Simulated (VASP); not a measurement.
OSZICAR of a VASP run on Li₂S (antifluorite):

**OSZICAR**
```
       N       E                     dE             d eps       ncg     rms          rms(c)
DAV:   1     0.496768821088E+02    0.49677E+02   -0.64794E+03   580   0.140E+03
DAV:   2    -0.451194646853E+01   -0.54189E+02   -0.52072E+02   732   0.239E+02
DAV:   3    -0.104561281719E+02   -0.59442E+01   -0.59197E+01   992   0.643E+01
DAV:   4    -0.106497272879E+02   -0.19360E+00   -0.19338E+00   834   0.134E+01
DAV:   5    -0.106516999125E+02   -0.19726E-02   -0.19723E-02   868   0.131E+00    0.546E+00
DAV:   6    -0.103526978274E+02    0.29900E+00   -0.54053E-01   632   0.375E+00    0.430E+00
DAV:   7    -0.103302605324E+02    0.22437E-01   -0.25008E-01   768   0.278E+00    0.266E+00
DAV:   8    -0.103390759922E+02   -0.88155E-02   -0.37214E-02   686   0.162E+00    0.956E-01
DAV:   9    -0.103385976578E+02    0.47833E-03   -0.21708E-03   672   0.381E-01    0.133E-01
DAV:  10    -0.103387599911E+02   -0.16233E-03   -0.36363E-04   672   0.199E-01    0.516E-02
DAV:  11    -0.103387604366E+02   -0.44548E-06   -0.20285E-05   866   0.502E-02    0.181E-02
DAV:  12    -0.103387609396E+02   -0.50298E-06   -0.22762E-06   646   0.140E-02
   1 F= -.20773786E+01 E0= -.20773786E+01  d E =-.207738E+01
```

Q: Which electronic solver shows in the log?

A: It is blocked Davidson (ALGO = Normal, or the opening steps of other solvers). The INCAR had ALGO = Normal.

Q: Can the final energy be trusted as converged?

A: The run converged. It stopped with EDIFF = 1E-6, NELM = 100, NSW = 40 and EDIFFG = -0.02 after 1 ionic step (PBE GGA, plane waves, VASP's PBE PAW potentials (set 64)).

The compound is Li2S in the antifluorite structure. This run relaxes it under an external pressure of 45 GPa, so F and E0 in the last line are enthalpies (energy plus pV), while the DAV lines give the energy without pV. The antifluorite structure is kept for the calculation; real Li2S takes denser structures at such pressures.
